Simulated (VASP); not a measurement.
Input of a VASP 6.6.1 run:

Contents of INCAR:

```
PREC = Normal ; ENCUT = 520
EDIFF = 1E-4 ; ISMEAR = 0
SIGMA = 0.15 ; LREAL = F
LASPH = T ; NELM = 60
ALGO = Fast ; ISIF = 3
LWAVE = F ; LCHARG = F
GGA = PE ; IBRION = 2
NSW = 24 ; EDIFFG = -0.08
```

KPOINTS

```
Automatic mesh
0
Gamma
  6 6 6
```

Contents of POSCAR:

```
Ti2BN
1.0
    1.4766772200      0.8525599900      5.6739929700
   -1.4766772200      0.8525599900      5.6739929700
    0.0000000000     -1.7051199800      5.6739929700
Ti B N
2 1 1
Direct
    0.2764000000      0.2764000000      0.2764000000
    0.7236000000      0.7236000000      0.7236000000
    0.0000000000      0.0000000000      0.0000000000
    0.5000000000      0.5000000000      0.5000000000
```

Potentials or basis: VASP PAW PBE potentials, release 64 (Ti_sv, B, N).

Run with:

```sh
$ cat potpaw_PBE.64/Ti_sv/POTCAR potpaw_PBE.64/B/POTCAR potpaw_PBE.64/N/POTCAR > POTCAR
$ mpirun -np 1 vasp_std > vasp.out
```

Question: Predict the band gap on the k mesh.

Answer: None (metal or under the smearing width).

Question: Predict the space group after relaxing (to 0.05 Å).

Answer: R-3m (No. 166).

Question: Estimate the relaxed volume.

Answer: 10.47 Å³/atom.

Final structure:
```
Ti B N
1.0
     1.53040    0.88358    5.16305
    -1.53040    0.88358    5.16305
     0.00000   -1.76715    5.16305
Ti B N
2 1 1
Direct
  0.24614 0.24614 0.24614
  0.75386 0.75386 0.75386
  0.00000 0.00000 0.00000
  0.50000 0.50000 0.50000
```

Caveat: the k mesh is coarse (spacing up to 0.41 Å⁻¹), so the values aren't converged.

The PBE cell relaxation behind this (4 atoms in its input) needed 9.3 min on one MPI rank of Intel Xeon Platinum 8559C (Emerald Rapids). The host was shared, so the time is rough.
